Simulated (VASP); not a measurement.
Level of theory: PBE GGA, VASP's PBE PAW potentials (set 64) (plane waves; VASP 6.6.1).

A VASP calculation is set up with these files.

KPOINTS:
```
Automatic
0
Gamma
8 7 5
```

**POSCAR**
```
FeS2
5.409060
  0.6265256000   0.0000000000   0.0000000000
  0.0000000000   0.8203339270   0.0000000000
  0.0000000000   0.0000000000   1.0000000920
Fe S
2 4
Cart
  0.0000000000   0.0000000000   0.0000000000
  0.3132628000   0.4101669635   0.5000000460
  0.0000000000   0.1685569650   0.3755779841
  0.3132628000   0.5787239285   0.1244220619
  0.3132628000   0.2416099985   0.8755780300
  0.0000000000   0.6517769620   0.6244221079
```

INCAR:
```
! general
SYSTEM    =  FeS2
PREC      =  Accurate
ENCUT     =  400
LREAL     =  F
LASPH     =  T

! electronic loop
EDIFF     =  1E-8
NELM      =  100
ALGO      =  Normal
LMAXMIX   =  4

! smearing
ISMEAR    =  0
SIGMA     =  0.01

! functional
GGA       =  PE

! ions
IBRION    =  8
NSW       =  1

! output
LWAVE     =  F
LCHARG    =  F

! other
LEPSILON  =  T
```

POTCAR, in this order: Fe S (PBE.64 set). Program: vasp_std.

Output

### OUTCAR
```
 ion  position               nearest neighbor table
   1  0.000  0.000  0.000-   3 2.23   6 2.23   5 2.24   4 2.24   4 2.24   5 2.24
   2  0.500  0.500  0.500-   4 2.23   5 2.23   3 2.24   6 2.24   3 2.24   6 2.24
   3  0.000  0.205  0.376-   1 2.23   2 2.24   2 2.24   6 2.27
   4  0.500  0.705  0.124-   2 2.23   1 2.24   1 2.24   5 2.27
   5  0.500  0.295  0.876-   2 2.23   1 2.24   1 2.24   4 2.27
   6  0.000  0.795  0.624-   1 2.23   2 2.24   2 2.24   3 2.27
  LATTYP: Found a simple orthorhombic cell.
 ALAT       =     3.3889145621
 B/A-ratio  =     1.3093382409
 C/A-ratio  =     1.5961041208
 Subroutine PRICEL returns:
 Original cell was already a primitive cell.
 Subroutine GETGRP returns: Found  8 space group operations
The static configuration has the point symmetry C_2h.
 The point group associated with its full space group is D_2h.
The dynamic configuration has the point symmetry C_2h.
 Subroutine INISYM returns: Found  8 space group operations
 Subroutine IBZKPT returns following result:
 Found     60 irreducible k-points:

 Following reciprocal coordinates:
            Coordinates               Weight
  0.000000  0.000000  0.000000      1.000000
  0.125000  0.000000  0.000000      2.000000
  0.250000  0.000000  0.000000      2.000000
  0.375000  0.000000  0.000000      2.000000
  0.500000  0.000000  0.000000      1.000000
  0.000000  0.142857  0.000000      2.000000
  0.125000  0.142857  0.000000      4.000000
  0.250000  0.142857  0.000000      4.000000
  0.375000  0.142857  0.000000      4.000000
  0.500000  0.142857  0.000000      2.000000
  0.000000  0.285714  0.000000      2.000000
  0.125000  0.285714  0.000000      4.000000
  0.250000  0.285714  0.000000      4.000000
  0.375000  0.285714  0.000000      4.000000
  0.500000  0.285714  0.000000      2.000000
  0.000000  0.428571  0.000000      2.000000
  0.125000  0.428571  0.000000      4.000000
  0.250000  0.428571  0.000000      4.000000
  0.375000  0.428571  0.000000      4.000000
  0.500000  0.428571  0.000000      2.000000
  0.000000  0.000000  0.200000      2.000000
  0.125000  0.000000  0.200000      4.000000
  0.250000  0.000000  0.200000      4.000000
  0.375000  0.000000  0.200000      4.000000
  0.500000  0.000000  0.200000      2.000000
  0.000000  0.142857  0.200000      4.000000
  0.125000  0.142857  0.200000      8.000000
  0.250000  0.142857  0.200000      8.000000
  0.375000  0.142857  0.200000      8.000000
  0.500000  0.142857  0.200000      4.000000
  0.000000  0.285714  0.200000      4.000000
  0.125000  0.285714  0.200000      8.000000
  0.250000  0.285714  0.200000      8.000000
  0.375000  0.285714  0.200000      8.000000
  0.500000  0.285714  0.200000      4.000000
  0.000000  0.428571  0.200000      4.000000
  0.125000  0.428571  0.200000      8.000000
  0.250000  0.428571  0.200000      8.000000
  0.375000  0.428571  0.200000      8.000000
  0.500000  0.428571  0.200000      4.000000
 Subroutine IBZKPT_HF returns following result:
   k-points           NKPTS =     60   k-points in BZ     NKDIM =     60   number of bands    NBANDS=     24
   number of dos      NEDOS =    301   number of ions     NIONS =      6
   total plane-waves  NPLWV =  25920
   dimension x,y,z NGX =    24 NGY =   30 NGZ =   36
   dimension x,y,z NGXF=    48 NGYF=   60 NGZF=   72
   ions per type =               2   4
   PREC   = accura    normal or accurate (medium, high low for compatibility)
   ISTART =      0    job   : 0-new  1-cont  2-samecut
   ICHARG =      2    charge: 1-file 2-atom 10-const
   ISPIN  =      1    spin polarized calculation?
   LNONCOLLINEAR =      F non collinear calculations
...
```

File OUTCAR:
```


 HEAD OF MICROSCOPIC STATIC DIELECTRIC TENSOR (INDEPENDENT PARTICLE, excluding Hartree and local field effects)
 ------------------------------------------------------
          18.978208     0.000000     0.000000
           0.000000    22.308933     0.000000
           0.000000    -0.000000    20.774825
 ------------------------------------------------------

 MACROSCOPIC STATIC DIELECTRIC TENSOR (including local field effects in DFT)
 ------------------------------------------------------
          18.666627     0.000000     0.000000
           0.000000    21.839156     0.000000
           0.000000     0.000000    20.359786
 ------------------------------------------------------

 PIEZOELECTRIC TENSOR (including local field effects)  for field in x, y, z        (e  Angst)
          XX          YY          ZZ          XY          YZ          ZX
  --------------------------------------------------------------------------------
  x     0.00000     0.00000     0.00000     0.00000     0.00000     0.00000
  y     0.00000     0.00000     0.00000     0.00000     0.00000     0.00000
  z     0.00000     0.00000     0.00000     0.00000     0.00000     0.00000

 PIEZOELECTRIC TENSOR (including local field effects)  for field in x, y, z        (C/m^2)
          XX          YY          ZZ          XY          YZ          ZX
  --------------------------------------------------------------------------------
  x     0.00000     0.00000     0.00000     0.00000     0.00000     0.00000
  y     0.00000     0.00000     0.00000     0.00000     0.00000     0.00000
  z     0.00000     0.00000     0.00000     0.00000     0.00000     0.00000

 BORN EFFECTIVE CHARGES (including local field effects) (in |e|, cummulative output)
 ---------------------------------------------------------------------------------
 ion    1
    1    -3.64418     0.00000     0.00000
    2     0.00000    -4.54131    -0.64769
    3     0.00000    -0.64535    -5.10392
 ion    2
    1    -3.64418     0.00000     0.00000
    2     0.00000    -4.54131     0.64769
    3     0.00000     0.64535    -5.10392
 ion    3
    1     1.82209     0.00000     0.00000
    2     0.00000     2.27066    -0.32879
    3     0.00000    -0.37817     2.55196
 ion    4
    1     1.82209     0.00000     0.00000
    2     0.00000     2.27066     0.32879
    3     0.00000     0.37817     2.55196
 ion    5
    1     1.82209     0.00000     0.00000
    2     0.00000     2.27066     0.32879
    3     0.00000     0.37817     2.55196
 ion    6
    1     1.82209     0.00000     0.00000
    2     0.00000     2.27066    -0.32879
    3     0.00000    -0.37817     2.55196

   1 f  =   13.656407 THz    85.805735 2PiTHz  455.528700 cm-1    56.478335 meV

   2 f  =   12.010917 THz    75.466815 2PiTHz  400.641055 cm-1    49.673138 meV

   3 f  =   11.792279 THz    74.093077 2PiTHz  393.348104 cm-1    48.768927 meV

   4 f  =   11.354504 THz    71.342451 2PiTHz  378.745478 cm-1    46.958433 meV

   5 f  =   11.298551 THz    70.990890 2PiTHz  376.879098 cm-1    46.727032 meV

   6 f  =   11.061894 THz    69.503933 2PiTHz  368.985081 cm-1    45.748299 meV

   7 f  =   11.007346 THz    69.161194 2PiTHz  367.165539 cm-1    45.522704 meV

   8 f  =   10.812898 THz    67.939443 2PiTHz  360.679458 cm-1    44.718533 meV

   9 f  =    9.694459 THz    60.912084 2PiTHz  323.372353 cm-1    40.093044 meV

  10 f  =    9.623032 THz    60.463294 2PiTHz  320.989800 cm-1    39.797645 meV

  11 f  =    9.544558 THz    59.970227 2PiTHz  318.372185 cm-1    39.473102 meV

  12 f  =    9.065049 THz    56.957381 2PiTHz  302.377479 cm-1    37.490012 meV

  13 f  =    8.683749 THz    54.561601 2PiTHz  289.658672 cm-1    35.913082 meV

  14 f  =    7.427500 THz    46.668358 2PiTHz  247.754727 cm-1    30.717657 meV

  15 f  =    6.064909 THz    38.106947 2PiTHz  202.303590 cm-1    25.082437 meV

  16 f/i=    0.000801 THz     0.005035 2PiTHz    0.026730 cm-1     0.003314 meV

  17 f/i=    0.003393 THz     0.021320 2PiTHz    0.113185 cm-1     0.014033 meV

  18 f/i=    0.005404 THz     0.033956 2PiTHz    0.180267 cm-1     0.022350 meV

 MACROSCOPIC STATIC DIELECTRIC TENSOR IONIC CONTRIBUTION
 ------------------------------------------------------
           3.353477     0.000000    -0.000000
           0.000000     6.854468     0.000000
          -0.000000     0.000000     7.485262
 ------------------------------------------------------

 ELASTIC MODULI CONTR FROM IONIC RELAXATION (kBar)
 Direction    XX          YY          ZZ          XY          YZ          ZX
 --------------------------------------------------------------------------------
 XX        -171.8688    -32.0478     57.3566     -0.0000      0.0000     -0.0000
 YY         -32.0478     -6.7297     13.9202     -0.0000      0.0000     -0.0000
 ZZ          57.3566     13.9202    -32.9386      0.0000     -0.0000      0.0000
 XY          -0.0000     -0.0000      0.0000   -130.5874      0.0000     -0.0000
 YZ           0.0000      0.0000     -0.0000      0.0000    -18.6874     -0.0000
 ZX          -0.0000     -0.0000      0.0000     -0.0000     -0.0000    -54.6247
 --------------------------------------------------------------------------------
...
```
(Selected blocks of OUTCAR.)

The dielectric response may not be converged in the k-mesh; for small gaps it tends to come out too large. Tensors are in the Cartesian frame of the cell as typed.

The compound is FeS2 in the marcasite structure. It was relaxed first. The run is not spin-polarised, so no magnetic state was tried.
